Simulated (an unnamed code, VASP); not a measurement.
## B2O3 (boron oxide glass): VASP beside the unnamed code

Aim: how closely do two programs agree when they are given the same cell, functional and k mesh? Of the first pair: The structure shown is the start of the unnamed-code relaxation below; VASP solves that cell, so the two are compared at the walk's first step.

Method: plane waves, with VASP 6.6.1 beside it; PBE, in the unnamed code.

### 1. The structure

The cell holds 75 atoms: 30 B and 45 O. Cell: a = 9.895 Å, b = 9.895 Å, c = 9.895 Å, α = 90.0°, β = 90.0°, γ = 90.0°. As first built, before any earlier steps moved the atoms or strained the cell (in the runner's words): 75 atoms (30 B, 45 O) placed at random at 1.79 g/cm^3 and pushed apart to contact distance.

### 2. The unnamed code: relaxation, PBE

The unnamed code runs on its default PAW (the set named soft_2) files.

The two programs are compared at the cell with which this relaxation starts, whose forces are those of its first step.

input.yaml reads:

```yaml
crystal:
  lattice:
    - [9.8947, 0.0, 0.0]
    - [0.0, 9.8947, 0.0]
    - [0.0, 0.0, 9.8947]
  atoms:
    - { symbol: B, position: [0.23645, 0.33352, 0.89236] }
    - { symbol: B, position: [0.77334, 0.40743, 0.38329] }
    - { symbol: B, position: [0.37318, 0.88876, 0.7311] }
    - { symbol: B, position: [0.11373, 0.43969, 0.70529] }
    - { symbol: B, position: [0.3262, 0.51715, 0.77601] }
    - { symbol: B, position: [0.97968, 0.70964, 0.90753] }
    - { symbol: B, position: [0.62235, 0.22635, 0.98428] }
    - { symbol: B, position: [0.90171, 0.02684, 0.14847] }
    - { symbol: B, position: [0.96683, 0.5169, 0.51678] }
    - { symbol: B, position: [0.62832, 0.35892, 0.60665] }
    - { symbol: B, position: [0.63079, 0.65564, 0.39246] }
    - { symbol: B, position: [0.85883, 0.03863, 0.6785] }
    - { symbol: B, position: [0.57848, 0.54527, 0.79626] }
    - { symbol: B, position: [0.55426, 0.85474, 0.55026] }
    - { symbol: B, position: [0.02991, 0.7354, 0.40091] }
    - { symbol: B, position: [0.13867, 0.15434, 0.40878] }
    - { symbol: B, position: [0.65716, 0.15681, 0.52692] }
    - { symbol: B, position: [0.01212, 0.77649, 0.14162] }
    - { symbol: B, position: [0.70972, 0.05598, 0.29558] }
    - { symbol: B, position: [0.32756, 0.63117, 0.27164] }
    - { symbol: B, position: [0.16458, 0.8285, 0.8148] }
    - { symbol: B, position: [0.63823, 0.85035, 0.12749] }
    - { symbol: B, position: [0.82585, 0.10446, 0.9156] }
    - { symbol: B, position: [0.72485, 0.42803, 0.12936] }
    - { symbol: B, position: [0.74411, 0.64889, 0.98088] }
    - { symbol: B, position: [0.27554, 0.21985, 0.29425] }
    - { symbol: B, position: [0.34565, 0.91166, 0.96123] }
    - { symbol: B, position: [0.37099, 0.23241, 0.06565] }
    - { symbol: B, position: [0.01836, 0.96006, 0.51785] }
    - { symbol: B, position: [0.41433, 0.81948, 0.18053] }
    - { symbol: O, position: [0.84601, 0.07907, 0.26713] }
    - { symbol: O, position: [0.06694, 0.86602, 0.43342] }
    - { symbol: O, position: [0.62514, 0.0909, 0.40119] }
    - { symbol: O, position: [0.12634, 0.34014, 0.8062] }
    - { symbol: O, position: [0.68386, 0.34961, 0.02417] }
    - { symbol: O, position: [0.63989, 0.45392, 0.70786] }
    - { symbol: O, position: [0.48744, 0.2017, 0.99442] }
    - { symbol: O, position: [0.00333, 0.70045, 0.26383] }
    - { symbol: O, position: [0.46924, 0.91405, 0.63457] }
    - { symbol: O, position: [0.89904, 0.10254, 0.02806] }
    - { symbol: O, position: [0.04855, 0.7612, 0.80002] }
    - { symbol: O, position: [0.9733, 0.90931, 0.14606] }
    - { symbol: O, position: [0.21706, 0.53805, 0.69214] }
    - { symbol: O, position: [0.32477, 0.43468, 0.89131] }
    - { symbol: O, position: [0.72427, 0.36922, 0.26029] }
    - { symbol: O, position: [0.39767, 0.91186, 0.08634] }
    - { symbol: O, position: [0.88398, 0.47864, 0.41591] }
    - { symbol: O, position: [0.69469, 0.14255, 0.89854] }
    - { symbol: O, position: [0.14714, 0.16033, 0.26643] }
    - { symbol: O, position: [0.34352, 0.51055, 0.29323] }
    - { symbol: O, position: [0.53533, 0.76442, 0.20724] }
    - { symbol: O, position: [0.43757, 0.91484, 0.85121] }
    - { symbol: O, position: [0.24607, 0.85164, 0.70104] }
    - { symbol: O, position: [0.92811, 0.92947, 0.61572] }
    - { symbol: O, position: [0.21501, 0.88407, 0.93206] }
    - { symbol: O, position: [0.37007, 0.24811, 0.20496] }
    - { symbol: O, position: [0.25961, 0.22938, 0.4365] }
    - { symbol: O, position: [0.02674, 0.64038, 0.50721] }
    - { symbol: O, position: [0.72294, 0.32645, 0.50249] }
    - { symbol: O, position: [0.5538, 0.23425, 0.61115] }
    - { symbol: O, position: [0.64774, 0.97957, 0.1907] }
    - { symbol: O, position: [0.76461, 0.55772, 0.10602] }
    - { symbol: O, position: [0.7509, 0.0844, 0.60671] }
    - { symbol: O, position: [0.64041, 0.53379, 0.4205] }
    - { symbol: O, position: [0.05574, 0.0956, 0.50415] }
    - { symbol: O, position: [0.3035, 0.75986, 0.24917] }
    - { symbol: O, position: [0.61812, 0.61745, 0.89874] }
    - { symbol: O, position: [0.61953, 0.7755, 0.47189] }
    - { symbol: O, position: [0.8551, 0.66576, 0.88635] }
    - { symbol: O, position: [0.25182, 0.2372, 0.9904] }
    - { symbol: O, position: [0.89344, 0.06731, 0.80447] }
    - { symbol: O, position: [0.70658, 0.79055, 0.03247] }
    - { symbol: O, position: [0.00483, 0.43128, 0.62086] }
    - { symbol: O, position: [0.03701, 0.71598, 0.03275] }
    - { symbol: O, position: [0.44219, 0.58002, 0.73607] }
kpoints:
  mp_grid: { grid: [1, 1, 1] }
hamiltonian:
  xc: pbe
scf:
  occupations: { method: fixed }
output:
  forces: true
  stress: true
relax:
  f_tol: 0.04
  max_steps: 60
  cell: { stress_tol: 0.1, fix: [alpha, beta, gamma] }
```

Run with:

```sh
$ dft run input.yaml --threads 4 --pin off --max-ram 15360MiB --backend cpu --events-out ev --progress --plain --runs-dir out
```

Numbers of over 12 decimals in the logs are rounded to 6 here.

What it wrote:

```text
The last accepted step is kept in <dir> (removed where the run ends without a failure and the disk answers)
Engine: dft, x86_64-unknown-linux-gnu
Pseudopotentials: kind: paw
Pseudopotential: B, paw, valence charge 3, recommended cutoff 420 eV (normal), B.paw
Pseudopotential: O, paw, valence charge 6, recommended cutoff 420 eV (normal), O.paw
Functional definition: PBE
  parameter kappa = 0.804
  parameter beta = 0.066725
  exchange = pbe_x(kappa = kappa, mu = beta*pi^2/3)
  correlation = pbe_c(beta = beta)
Crystal: 75 atoms, lattice volume = 968.741 Å³
Basis set: ecut = 420 eV, 18949 PW (Γ), exchange–correlation on 144×144×144 points (8 copies of the dense FFT grid, shifted against one another)
Bands: 255, of which v1, the nominal top of the filled ones, is band 180 counted from 1 (179 counted from 0)
Symmetry: 1 space group operations
Space group: P1 (ITA 1), of the structure as read, at distance tolerance 9.9e-5 Å
k-points: 1
Non-local potential: B, projectors of the file, l = 0: 2, l = 1: 2, l = 2: 1
Non-local potential: O, projectors of the file, l = 0: 2, l = 1: 2, l = 2: 1
PAW form: soft (Blöchl's): semilocal exchange-correlation on the pseudo side does not see the compensation charge
PAW one-centre angular grid: B, 110 points (default); XC on 64 Gauss nodes
PAW one-centre angular grid: O, 110 points (default); XC on 64 Gauss nodes
Initial density: superposition of atomic densities (neutral atoms: chi_scale 0, normalization atom), corrected by the library's trained network
Initial wavefunctions: pseudopotential atomic-orbital guess
Functional: x = pbe(κ = 0.804, μ = 0.219515), c = pbe(β = 0.066725)
SCF iter   1: F=—  HF=-30261.860589 eV  |F-HF|=—  |Δ(HF+E_count)|=         —  Δρ=4.95e-3  dr2=3.31e-1  ethr=1.77e-3  ⟨swp⟩=6.0  Hψ=834  notcnv=0  defer=73
preconditioner: auto → Resta (q_TF=auto, 2.313 Å⁻¹)  ε∞=2.8  [insulator: Δε(μ)=2.271 eV  Ē_g=16.645 eV  n_scr=202 (ndim 8)  ℏωp=22.6 eV  f_vac=0.256  ε∞_Penn≈2.8]
SCF iter   2: F=—  HF=-30261.808688 eV  |F-HF|=—  |Δ(HF+E_count)|=   5.19e-2  Δρ=2.47e-3  dr2=7.72e-2  ethr=9.21e-5  ⟨swp⟩=3.0  Hψ=402  notcnv=0  defer=73
SCF iter   3: F=—  HF=-30261.801785 eV  |F-HF|=—  |Δ(HF+E_count)|=   6.90e-3  Δρ=1.31e-3  dr2=2.26e-2  ethr=2.14e-5  ⟨swp⟩=3.0  Hψ=324  notcnv=0  defer=50
automatic band count: iteration 3 solves 232 bands in place of 255: the levels show a gap, and the empty bands left out lie too high to hold charge; the band table lists the bands solved (type scf.n_extra_bands for more)
SCF iter   4: F=—  HF=-30261.797719 eV  |F-HF|=—  |Δ(HF+E_count)|=   4.07e-3  Δρ=5.08e-4  dr2=3.24e-3  ethr=6.29e-6  ⟨swp⟩=3.0  Hψ=362  notcnv=0  defer=50
SCF iter   5: F=—  HF=-30261.797331 eV  |F-HF|=—  |Δ(HF+E_count)|=   3.87e-4  Δρ=3.37e-4  dr2=1.08e-3  ethr=8.99e-7  ⟨swp⟩=3.0  Hψ=361  notcnv=0  defer=50
SCF iter   6: F=—  HF=-30261.797163 eV  |F-HF|=—  |Δ(HF+E_count)|=   1.69e-4  Δρ=8.97e-5  dr2=7.97e-5  ethr=3.00e-7  ⟨swp⟩=2.0  Hψ=360  notcnv=0  defer=50
SCF iter   7: F=—  HF=-30261.798451 eV  |F-HF|=—  |Δ(HF+E_count)|=   1.29e-3  Δρ=4.77e-5  dr2=1.91e-5  ethr=2.21e-8  ⟨swp⟩=2.0  Hψ=412  notcnv=0  defer=50
SCF iter   8: F=—  HF=-30261.798450 eV  |F-HF|=—  |Δ(HF+E_count)|=   1.08e-6  Δρ=1.37e-5  dr2=1.77e-6  ethr=5.30e-9  ⟨swp⟩=2.0  Hψ=362  notcnv=0  defer=50
SCF iter   9: F=—  HF=-30261.798451 eV  |F-HF|=—  |Δ(HF+E_count)|=   5.51e-7  Δρ=6.63e-6  dr2=4.06e-7  ethr=4.92e-10  ⟨swp⟩=2.0  Hψ=325  notcnv=0  defer=50
SCF iter  10: F=—  HF=-30261.798451 eV  |F-HF|=—  |Δ(HF+E_count)|=   3.69e-8  Δρ=3.70e-6  dr2=1.20e-7  ethr=2.78e-11  ⟨swp⟩=5.0  Hψ=737  notcnv=0
SCF iter  11: F=-30261.798451 eV  HF=-30261.798451 eV  |F-HF|=6.26e-10  |Δ(HF+E_count)|=   5.26e-9  Δρ=1.04e-6  dr2=1.02e-8  ethr=2.78e-11  ⟨swp⟩=4.0  Hψ=637  notcnv=0
SCF 1 converged in 11 iterations: F = -30261.798451 eV  dr2 = 1.02e-8
  greatest PAW one-centre occupation: 0.881 electrons in one spin orbital (limit 2), on the O atom at site 49 (counted from 0), in its partial waves of l = 0
relax step   1: F+E_penalty+E_count = -30261.79845058 eV  Δ(F+E_penalty+E_count) = +0.000e0 eV  max|allowed force component| = 5.439e0 eV/Å  Δτ_max = 0.0000 Å  P = +0.066 GPa  Ω = 968.741 Å³  fix = [alpha, beta, gamma]  reactions: alpha -0.048, beta -0.057, gamma -0.762 GPa/rad  (11 SCF iters, dr2 threshold 1.00e-7 eV, accepted)
Crystal: 75 atoms, lattice volume = 977.984 Å³
Basis set: ecut = 420 eV, 19181 PW (Γ), exchange–correlation on 144×144×144 points (8 copies of the dense FFT grid, shifted against one another)
Initial density: handed on by an earlier stage of this run
Initial wavefunctions: those handed on with the density
iter 1 solved again at ethr=6.22e-4 eV; its pass at ethr=3.10e-3 eV (dr2=2.24e0 eV) is discarded
SCF iter   1: F=—  HF=-30265.395893 eV  |F-HF|=—  |Δ(HF+E_count)|=         —  Δρ=2.04e-2  dr2=2.27e0  ethr=6.22e-4  ⟨swp⟩=1.0  Hψ=871  notcnv=0  defer=49
[...]
atom  39  O     -0.00266505     0.00902636     0.00961554
  atom  40  O      0.00349299    -0.00416535    -0.00393490
  atom  41  O      0.00028112     0.00060095    -0.00012815
  atom  42  O     -0.00393330    -0.00421148    -0.00109158
  atom  43  O      0.00300826     0.00621470     0.00185961
  atom  44  O      0.00248528     0.00054730     0.00036565
  atom  45  O      0.00584793     0.00979158    -0.00482324
  atom  46  O      0.00264559    -0.00135060    -0.00742121
  atom  47  O     -0.00717871     0.00000387    -0.00264501
  atom  48  O      0.00357466     0.00671618     0.00057156
  atom  49  O      0.00485987     0.01036409     0.00848086
  atom  50  O     -0.00176125    -0.00341783     0.00037420
  atom  51  O     -0.00916510    -0.00045399     0.00354978
  atom  52  O      0.00664342    -0.00053848    -0.00202771
  atom  53  O     -0.00144525     0.00627767     0.00165661
  atom  54  O     -0.00587618    -0.00019943    -0.00968920
  atom  55  O     -0.00519158    -0.00916093    -0.00106889
  atom  56  O      0.00010604     0.00552731     0.00975605
  atom  57  O      0.00304582     0.00789951     0.00923398
  atom  58  O      0.00362504     0.00121330     0.00887253
  atom  59  O      0.00802960    -0.00735420    -0.00996567
  atom  60  O      0.00253037    -0.00440170     0.00422721
  atom  61  O     -0.00394445     0.00083292     0.00213174
  atom  62  O     -0.00775625     0.00270349     0.00329712
[...]
atom  68  O      0.00622021    -0.00363358     0.00044870
  atom  69  O      0.00050316     0.00178805     0.00125044
  atom  70  O     -0.00495859     0.00000759    -0.00788243
  atom  71  O      0.00032158     0.00917880    -0.00274487
  atom  72  O     -0.00571686    -0.00288086     0.00084697
  atom  73  O     -0.00935407    -0.00239019    -0.00647727
  atom  74  O      0.00108922    -0.01104257     0.00226889
  atom  75  O     -0.00026160     0.01806761    -0.00555248
  max |Σ_I F_I| component: 9.94e-6 eV/Å
--- Stress (GPa, compression-positive) ---
        0.069767      -0.240518       0.748690
       -0.240516      -0.001348      -0.514635
        0.748700      -0.514639      -0.024366
  P = ⅓ Tr σ = 0.0147 GPa (0.147 kbar)
--- Relaxed structure (57 steps of the walk, 52 accepted, 3 SCFs on fresh bases) ---
  F+E_penalty+E_count = -30272.29092539 eV   max|allowed force component| = 2.217e-2 eV/Å   (the final SCF, on the basis selected at the relaxed cell)
  cell:  # Å, volume = 1001.1810 Å³
    - [10.621291, 0, 0]
    - [0, 9.909833, 0]
    - [0, 0, 9.511936]
  atoms:
    - { symbol: B, position: [0.272814, 0.315049, 0.867537] }
    - { symbol: B, position: [0.813447, 0.454524, 0.386698] }
    - { symbol: B, position: [0.349703, 0.917455, 0.726689] }
    - { symbol: B, position: [0.161957, 0.418185, 0.676102] }
    - { symbol: B, position: [0.359959, 0.507655, 0.748591] }
    - { symbol: B, position: [0.947129, 0.778146, 0.914838] }
    - { symbol: B, position: [0.625846, 0.263627, 0.983349] }
    - { symbol: B, position: [0.834246, 0.043562, 0.194498] }
    - { symbol: B, position: [1.025440, 0.510971, 0.486262] }
    - { symbol: B, position: [0.674826, 0.400227, 0.598741] }
    - { symbol: B, position: [0.494715, 0.707643, 0.388940] }
    - { symbol: B, position: [0.860018, 0.049483, 0.687320] }
    - { symbol: B, position: [0.579241, 0.561491, 0.785899] }
    - { symbol: B, position: [0.494804, 0.946782, 0.518127] }
    - { symbol: B, position: [0.053777, 0.750497, 0.405855] }
    - { symbol: B, position: [0.184626, 0.162840, 0.375390] }
    - { symbol: B, position: [0.659176, 0.139032, 0.562512] }
    - { symbol: B, position: [-0.037286, 0.830450, 0.183100] }
    - { symbol: B, position: [0.635488, 0.033857, 0.317263] }
    - { symbol: B, position: [0.403628, 0.487559, 0.333815] }
    - { symbol: B, position: [0.155885, 0.817641, 0.806209] }
    - { symbol: B, position: [0.605599, 0.825943, 0.165935] }
    - { symbol: B, position: [0.823793, 0.127316, 0.934520] }
    - { symbol: B, position: [0.723217, 0.458970, 0.133726] }
    - { symbol: B, position: [0.732647, 0.672746, 0.976850] }
    - { symbol: B, position: [0.328816, 0.246190, 0.301601] }
    - { symbol: B, position: [0.348751, 0.780678, 0.927045] }
    - { symbol: B, position: [0.402203, 0.214084, 0.044736] }
    - { symbol: B, position: [0.037490, 0.997297, 0.495828] }
    - { symbol: B, position: [0.433505, 0.649240, 0.148293] }
    - { symbol: O, position: [0.742220, 0.099805, 0.287167] }
    - { symbol: O, position: [0.085003, 0.874981, 0.455363] }
    - { symbol: O, position: [0.581268, 0.050514, 0.458868] }
    - { symbol: O, position: [0.169502, 0.318516, 0.778306] }
    - { symbol: O, position: [0.639994, 0.378034, 0.060183] }
    - { symbol: O, position: [0.633824, 0.448632, 0.723513] }
    - { symbol: O, position: [0.512756, 0.200383, 0.966699] }
    - { symbol: O, position: [0.015120, 0.734292, 0.268631] }
    - { symbol: O, position: [0.423446, 0.983298, 0.626218] }
    - { symbol: O, position: [0.863540, 0.098391, 0.069623] }
    - { symbol: O, position: [0.029687, 0.801888, 0.802192] }
    - { symbol: O, position: [0.890630, 0.930622, 0.248039] }
    - { symbol: O, position: [0.256096, 0.514357, 0.662220] }
    - { symbol: O, position: [0.365197, 0.413565, 0.854918] }
    - { symbol: O, position: [0.745258, 0.419192, 0.271209] }
    - { symbol: O, position: [0.412938, 0.728151, 0.038739] }
    - { symbol: O, position: [0.939700, 0.473789, 0.384416] }
    - { symbol: O, position: [0.725693, 0.209513, 0.907314] }
    - { symbol: O, position: [0.190672, 0.265780, 0.278382] }
    - { symbol: O, position: [0.384039, 0.364207, 0.377995] }
    - { symbol: O, position: [0.530054, 0.714029, 0.239817] }
    - { symbol: O, position: [0.411429, 0.872969, 0.844850] }
    - { symbol: O, position: [0.222306, 0.899616, 0.711227] }
    - { symbol: O, position: [0.942448, 1.001382, 0.593391] }
[...]
- { symbol: O, position: [0.508972, 0.817963, 0.470333] }
    - { symbol: O, position: [0.836609, 0.716192, 0.889791] }
    - { symbol: O, position: [0.288859, 0.219506, 0.968577] }
    - { symbol: O, position: [0.891149, 0.069899, 0.825289] }
    - { symbol: O, position: [0.683357, 0.800973, 0.064442] }
    - { symbol: O, position: [0.060585, 0.418024, 0.586727] }
    - { symbol: O, position: [-0.016112, 0.827618, 0.043448] }
    - { symbol: O, position: [0.458267, 0.595438, 0.735648] }
```

Run time: 2.5 min. Hardware: 4 threads of Intel Xeon 6975P-C (Granite Rapids), shared host; peak memory 1.1 GiB.

(Part 1 of 3 ends here.)

[Lines on the potential files, build, host, timing and source positions are cut from VASP's logs without a mark.]

[Logs are printed without paths, hosts, clocks, repeated set-up lines and the standing remarks that a program may print on its own settings, such as how far it seeks lower states.]

[Hosts, paths, dates, database ids (printed as entryN), source tags and the programs' standing remarks are cut or masked in the printed files.]

[VASP runs that did not converge can be left out without a line of their own.]
